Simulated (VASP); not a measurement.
These are PBEsol GGA, VASP's PBE PAW potentials (set 64) (plane waves; VASP) values and carry that method's errors.

VASP ran on this input.

KPOINTS:
```
k-points along high-symmetry lines
15
Line-mode
Reciprocal
  0.000000   0.000000   0.000000 ! GAMMA
  0.000000   0.500000   0.000000 ! X

  0.000000   0.500000   0.000000 ! X
  0.500000   0.500000   0.000000 ! M

  0.500000   0.500000   0.000000 ! M
  0.000000   0.000000   0.000000 ! GAMMA

  0.000000   0.000000   0.000000 ! GAMMA
  0.500000   0.500000   0.500000 ! R

  0.500000   0.500000   0.500000 ! R
  0.000000   0.500000   0.000000 ! X

  0.500000   0.500000   0.500000 ! R
  0.500000   0.500000   0.000000 ! M
```

### POSCAR
```
ZrS
3.1832910
  1.0000000273   0.0000000000   0.0000000000
  0.0000000000   1.0000000273   0.0000000000
  0.0000000000   0.0000000000   1.0000000273
Zr S
1 1
Cart
  0.0000000000   0.0000000000   0.0000000000
  0.5000000137   0.5000000137   0.5000000137
```

INCAR:
```
SYSTEM = ZrS
PREC = Accurate; ENCUT = 400; LREAL = .FALSE.
LASPH = .TRUE.; ICHARG = 11
EDIFF = 1E-7; NELM = 100; ALGO = Normal
LMAXMIX = 4
ISMEAR = 0; SIGMA = 0.05
GGA = PS
LWAVE = .FALSE.; LCHARG = .FALSE.; LORBIT = 11
```

POTCAR, in this order: Zr_sv S (PBE.64 set). Program: vasp_std. Read from the step before: CHGCAR.

The resulting files:

File OSZICAR:
```
       N       E                     dE             d eps       ncg     rms          rms(c)
DAV:   1     0.102479235094E+03    0.10248E+03   -0.86331E+03  2348   0.112E+03
DAV:   2    -0.122317506356E+02   -0.11471E+03   -0.11033E+03  2833   0.297E+02
DAV:   3    -0.169526096473E+02   -0.47209E+01   -0.46722E+01  3697   0.522E+01
DAV:   4    -0.170627509522E+02   -0.11014E+00   -0.11008E+00  2957   0.723E+00
DAV:   5    -0.170661534243E+02   -0.34025E-02   -0.34022E-02  3569   0.953E-01
DAV:   6    -0.170661922163E+02   -0.38792E-04   -0.38790E-04  2934   0.104E-01
DAV:   7    -0.170661929234E+02   -0.70713E-06   -0.70814E-06  3574   0.115E-02
DAV:   8    -0.170661929313E+02   -0.78996E-08   -0.82284E-08  2268   0.130E-03
   1 F= -.17066193E+02 E0= -.17065423E+02  d E =-.153935E-02
```

File OUTCAR:
```
 val. band max:       11.7910061048   @ k =   0.1786   0.1786   0.0000

 cond. band min:      11.8283775340   @ k =   0.0000   0.2500   0.0000



 k-point     1 :       0.0000    0.0000    0.0000
  band No.  band energies     occupation
      1     -37.5379      2.00000
      2     -15.3870      2.00000
      3     -15.3870      2.00000
      4     -15.3870      2.00000
      5      -4.2331      2.00000
      6       8.7942      2.00000
      7       8.7942      2.00000
      8       9.0165      2.00000
      9       9.0165      2.00000
     10       9.0165      2.00000
     11      14.3730      0.00000
     12      14.3730      0.00000
     13      14.3732      0.00000

 k-point     2 :       0.0000    0.0357    0.0000
  band No.  band energies     occupation
      1     -37.5372      2.00000
      2     -15.3964      2.00000
      3     -15.3863      2.00000
      4     -15.3863      2.00000
      5      -4.2160      2.00000
      6       8.4825      2.00000
      7       8.8066      2.00000
      8       8.9999      2.00000
      9       8.9999      2.00000
     10       9.2937      2.00000
     11      14.3803      0.00000
     12      14.3914      0.00000
     13      14.3914      0.00000

 k-point     3 :       0.0000    0.0714    0.0000
  band No.  band energies     occupation
      1     -37.5351      2.00000
      2     -15.4235      2.00000
      3     -15.3838      2.00000
      4     -15.3838      2.00000
      5      -4.1651      2.00000
      6       8.0408      2.00000
      7       8.8436      2.00000
      8       8.9514      2.00000
      9       8.9514      2.00000
     10       9.6430      2.00000
     11      14.4020      0.00000
     12      14.4461      0.00000
     13      14.4461      0.00000

 k-point     4 :       0.0000    0.1071    0.0000
  band No.  band energies     occupation
      1     -37.5317      2.00000
      2     -15.4669      2.00000
      3     -15.3799      2.00000
      4     -15.3799      2.00000
...
```

The density is held fixed in this step, so its total energy and stress have no physical meaning. This is a metal: band 10 crosses the Fermi level between Γ and X, so the "val. band max" and "cond. band min" lines don't mark a band gap.

The structure was generated: ZrS was put into the CsCl type type (Pm-3m), which need not be its known phase. It was relaxed first, which changed the volume by -33 %.
